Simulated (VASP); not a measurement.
Level of theory: HSE06 screened hybrid, VASP's PBE PAW potentials (set 64) (plane waves; VASP 6.6.1).

The input files of a VASP run:

### KPOINTS
```
Automatic
0
G
  1 1 1
0 0 0
```

**POSCAR**
```
HO47Si24
1
   10.0113140830     0.0000000000     0.0000000000
   -5.0056570414     8.6700525770     0.0000000000
    0.0000000000     0.0000000000    10.9995283732
Si O H
24 47 1
Direct
  0.2632132885   0.2633874040   0.9990707858
  0.2314491063   0.9978081653   0.1654050950
  0.9947642518   0.2376631701   0.3282592411
  0.2513894337   0.2595691285   0.5015673638
  0.2419366251   0.9948000597   0.6672996535
  0.9995392299   0.2359118200   0.8338341545
  0.2660630892   0.7653184296   0.0011845681
  0.2385675541   0.5010466130   0.1653719811
  0.9990905957   0.7370970510   0.3346363723
  0.2639155573   0.7584466656   0.4979128114
  0.2395995801   0.4985492445   0.6678071997
  0.0027049763   0.7407826234   0.8349017659
  0.7640080759   0.2639105123   0.0001998637
  0.7368908126   0.9988352948   0.1638889105
  0.4995345762   0.2353048134   0.3268937070
  0.7620662407   0.2654174183   0.5060656733
  0.7366119129   0.9987403326   0.6683111434
  0.5018259017   0.2381147624   0.8335873312
  0.7639057730   0.7641381828   0.9983408805
  0.7382088474   0.5040904347   0.1671888975
  0.5018123352   0.7354195884   0.3315949147
  0.7635746742   0.7633822230   0.5006189949
  0.7399509673   0.5030200769   0.6697649453
  0.5009915536   0.7372607702   0.8343443297
  0.1275214529   0.2115372235   0.3949298134
  0.2933975662   0.4230879454   0.0614592007
  0.0771496266   0.3722566427   0.2274084366
  0.2069734539   0.1308465140   0.1042015927
  0.3606566109   0.0780782439   0.2759602594
  0.1293619860   0.2060861880   0.8960566731
  0.3032374549   0.4223967591   0.5645184354
  0.0792295286   0.3637764837   0.7253524584
  0.2186545812   0.1250440666   0.5944252780
  0.4230093410   0.2926559232   0.9372208585
  0.3725074367   0.0778828744   0.7710916272
  0.1305532391   0.7081667048   0.3948500000
  0.2968673206   0.9248445165   0.0663078239
  0.0732084599   0.8682096935   0.2283464683
  0.2090227807   0.6317419666   0.1047654309
  0.4238565594   0.7912868272   0.4347378598
  0.3717236167   0.5743397773   0.2700806298
  0.1339624601   0.7125555893   0.8966149158
  0.2978385449   0.9163579674   0.5658226537
  0.0789605162   0.8722885323   0.7288180386
  0.2061272769   0.6211516430   0.5983799953
  0.4254906053   0.7942147527   0.9390176103
  0.3697721815   0.5770945516   0.7724272641
  0.6138552679   0.2130643941   0.4134547377
  0.7890641140   0.4206668605   0.0658085359
  0.5740752726   0.3756837949   0.2328724655
  0.7078695459   0.1314656100   0.1052778259
  0.9105051098   0.2882457175   0.4297026566
  0.8720774634   0.0751245617   0.2670025689
  0.6314310968   0.2083728268   0.8961885251
  0.8009544296   0.4275292952   0.5674611973
  0.5783647475   0.3697033971   0.7279950228
  0.7082483604   0.1304727467   0.6066389998
  0.9242240215   0.2962286766   0.9365007473
  0.8692682753   0.0756036814   0.7725699632
  0.6308482412   0.7050642007   0.3955768295
  0.7920935760   0.9243908841   0.0581052638
  0.5786268995   0.8691662312   0.2280313741
  0.7079078231   0.6325762861   0.1044481296
  0.9248023109   0.7953692618   0.4391039530
  0.8671151077   0.5763477196   0.2739561248
  0.6307029246   0.7050463856   0.8943213121
  0.7925216055   0.9229596475   0.5629799265
  0.5760753002   0.8691816813   0.7293333637
  0.7067748665   0.6286315633   0.6035476393
  0.9261194290   0.7968973120   0.9389453202
  0.8708486402   0.5805751127   0.7746118018
  0.4067530119   0.2898369806   0.4262178079
```

**INCAR**
```
SYSTEM = HO47Si24
PREC = Normal
ENCUT = 400
EDIFF = 1E-5
NELM = 50
ALGO = Normal
LREAL = Auto
LASPH = .TRUE.
ISMEAR = 0
SIGMA = 0.05
GGA = PE
LWAVE = .FALSE.
LCHARG = .FALSE.
NELMIN = 4
ISYM = 0
NELECT = 378.0
HFSCREEN = 0.2
AEXX = 0.25
LHFCALC = .TRUE.
PRECFOCK = Fast
ISIF = 0
```

POTCAR, in this order: Si O H (PBE.64 set). Program: vasp_gam. Read from the step before: WAVECAR.

The run wrote:

### OSZICAR
```
       N       E                     dE             d eps       ncg     rms          rms(c)
DAV:   1    -0.696882492787E+03   -0.69688E+03   -0.11757E+01   500   0.877E+00    0.154E+01
DAV:   2    -0.696969081135E+03   -0.86588E-01   -0.44536E-01   528   0.146E+00    0.111E+01
DAV:   3    -0.696930542412E+03    0.38539E-01   -0.46765E-02   528   0.450E-01    0.666E+00
DAV:   4    -0.696922611709E+03    0.79307E-02   -0.15205E-02   520   0.244E-01    0.379E+00
DAV:   5    -0.696920221808E+03    0.23899E-02   -0.20505E-03   528   0.121E-01    0.213E+00
DAV:   6    -0.696919393916E+03    0.82789E-03   -0.48410E-04   536   0.661E-02    0.121E+00
DAV:   7    -0.696919141554E+03    0.25236E-03   -0.12739E-04   528   0.354E-02    0.695E-01
DAV:   8    -0.696919063130E+03    0.78424E-04   -0.39012E-05   400   0.202E-02    0.397E-01
DAV:   9    -0.696919040283E+03    0.22846E-04   -0.18813E-05   344   0.151E-02    0.226E-01
DAV:  10    -0.696919034714E+03    0.55689E-05   -0.91504E-06   344   0.106E-02
   1 F= -.69691903E+03 E0= -.69691903E+03  d E =-.207155E-15
```

### OUTCAR
```
------------------------ aborting loop because EDIFF is reached ----------------------------------------
  volume of cell :      954.74
      direct lattice vectors                 reciprocal lattice vectors
    10.011314083  0.000000000  0.000000000     0.099886987  0.057669777  0.000000000
    -5.005657041  8.670052577  0.000000000     0.000000000  0.115339554  0.000000000
     0.000000000  0.000000000 10.999528373     0.000000000  0.000000000  0.090912989
 POSITION                                       TOTAL-FORCE (eV/Angst)
 -----------------------------------------------------------------------------------
      1.31668      2.28358     10.98931        -0.004782      0.011724     -0.008475
     -2.67758      8.65105      1.81938        -0.015043      0.000441      0.015765
      8.76924      2.06055      3.61070        -0.011182     -0.021573     -0.009782
      1.21742      2.25048      5.51700        -0.256830     -0.091673      0.130615
     -2.55752      8.62497      7.33998         0.002374      0.016830     -0.011021
      8.82581      2.04537      9.17178         0.024285     -0.039109     -0.000943
     -1.16728      6.63535      0.01303         0.006599      0.005704     -0.000602
     -0.11969      4.34410      1.81901        -0.019635     -0.003429     -0.009532
      6.31255      6.39067      3.68084         0.018811     -0.004298      0.000745
     -1.15438      6.57577      5.47681        -0.008664      0.005217      0.000685
     -0.09686      4.32245      7.34556        -0.028597      0.008080     -0.007467
     -3.68102      6.42262      9.18353        -0.002715      0.010103      0.020919
      6.32768      2.28812      0.00220        -0.028798      0.005103     -0.001046
      2.37742      8.65995      1.80270         0.020243      0.013683      0.000097
      3.82314      2.04011      3.59568         0.178860     -0.149466     -0.194847
      6.30070      2.30118      5.56648         0.009959     -0.004464     -0.004330
      2.37510      8.65913      7.35111        -0.023757      0.005821     -0.004381
      3.83202      2.06447      9.16907         0.002138     -0.025889      0.020624
      3.82269      6.62512     10.98128         0.006049      0.031525      0.006975
      4.86714      4.37049      1.83900         0.001312      0.018885     -0.015201
      1.34254      6.37613      3.64739         0.003003     -0.013077      0.000504
      3.82316      6.61856      5.50657         0.020755      0.021151     -0.017771
      4.88994      4.36121      7.36710         0.005285      0.000389     -0.001086
      1.32511      6.39209      9.17739         0.010856     -0.007657      0.004007
      0.21777      1.83404      4.34404        -0.054953      0.261218      0.255090
      0.81946      3.66819      0.67602        -0.177376     -0.247534      0.167315
     -1.09102      3.22748      2.50139         0.294252     -0.050692      0.153058
      1.41710      1.13445      1.14617         0.304919     -0.007795     -0.150798
      3.21981      0.67694      3.03543        -0.062827      0.348492     -0.157818
      0.26349      1.78678      9.85620        -0.135277      0.272120      0.150457
      0.92143      3.66220      6.20944        -0.206863     -0.363883      0.107926
     -1.02775      3.15396      7.97853         0.290017      0.036632      0.157818
      1.56309      1.08414      6.53840         0.159771      0.123264     -0.134405
      2.76994      2.53734     10.30899        -0.117944     -0.263136     -0.165805
      3.33943      0.67525      8.48164        -0.161086      0.227164     -0.160642
     -2.23783      6.13984      4.34316        -0.116437      0.269350      0.180241
     -1.65742      8.01845      0.72935        -0.211650     -0.243563      0.145809
     -3.61305      7.52742      2.51170         0.316314     -0.013890      0.145884
     -1.06969      5.47724      1.15237         0.312979      0.029034     -0.172146
      0.28245      6.86050      4.78191        -0.129760     -0.293788     -0.162133
      0.84649      4.97956      2.97076        -0.164906      0.266529     -0.135122
     -2.22567      6.17789      9.86234        -0.130207      0.264225      0.167468
     -1.60522      7.94487      6.22378        -0.180971     -0.255706      0.134709
     -3.57588      7.56279      8.01665         0.342025     -0.036722      0.142349
     -1.04567      5.38542      6.58190         0.312538      0.032122     -0.082106
      0.28415      6.88588     10.32875        -0.109819     -0.273123     -0.164359
      0.81317      5.00344      8.49634        -0.188456      0.237428     -0.171996
      5.07897      1.84728      4.54781        -0.138312      0.253493     -0.060356
      5.79385      3.64720      0.72386        -0.172952     -0.191526      0.167827
      3.86670      3.25720      2.56149         0.312893     -0.162577      0.198091
      6.42863      1.13981      1.15801         0.301977      0.004084     -0.162469
      7.67249      2.49911      4.72653        -0.109667     -0.230209     -0.091537
      8.35459      0.65133      2.93690        -0.210801      0.293194     -0.143334
      5.27841      1.80660      9.85765        -0.146504      0.281209      0.154951
      5.87854      3.70670      6.24181        -0.206441     -0.276046      0.152910
      3.93958      3.20535      8.00760         0.307173      0.009852      0.154087
      6.43739      1.13121      6.67274         0.286417      0.045259     -0.179503
      7.76988      2.56832     10.30107        -0.114631     -0.295867     -0.154668
      8.32407      0.65549      8.49791        -0.185976      0.234608     -0.159190
      2.78631      6.11294      4.35116        -0.128549      0.273815      0.173562
      3.30271      8.01452      0.63913        -0.168112     -0.276628      0.156276
      1.44207      7.53572      2.50824         0.285605     -0.037012      0.140522
      3.92063      5.48447      1.14888         0.327801      0.013557     -0.172852
      5.27714      6.89589      4.82994        -0.147439     -0.297421     -0.161636
      5.79596      4.99697      3.01339        -0.180773      0.266010     -0.180090
      2.78494      6.11279      9.83711        -0.147127      0.306295      0.170844
      3.31416      8.00211      6.19251        -0.160501     -0.271396      0.159688
      1.41645      7.53585      8.02232         0.319828     -0.038492      0.157406
      3.92903      5.45027      6.63874         0.310565      0.048296     -0.145305
      5.28268      6.90914     10.32796        -0.149193     -0.291994     -0.160759
      5.81218      5.03362      8.52036        -0.156195      0.241617     -0.166253
      2.62131      2.51290      4.68819        -0.023898     -0.013890     -0.013462
 -----------------------------------------------------------------------------------
    total drift:                                0.058550      0.027368      0.030156
  FREE ENERGIE OF THE ION-ELECTRON SYSTEM (eV)
  ---------------------------------------------------
  free  energy   TOTEN  =      -696.9190347141 eV

  energy  without entropy=     -696.9190347141  energy(sigma->0) =     -696.91903471

  exchange ACFDT corr.  =         0.00000000  see jH, gK, PRB 81, 115126
```
(Selected blocks of OUTCAR.)

The cell is charged, with a uniform compensating background. The supercell is sampled at Γ alone, which is coarse: total energies, pressure and levels can be off, energies of defects by several tenths of an eV.

The cell is a supercell with a defect, built from α-quartz (SiO2): H_O3, a hydrogen atom in place of an oxygen atom, charge +1. The cell's shape comes from a PBE relaxation. The run is not spin-polarised, so no state with unpaired spins was tried.
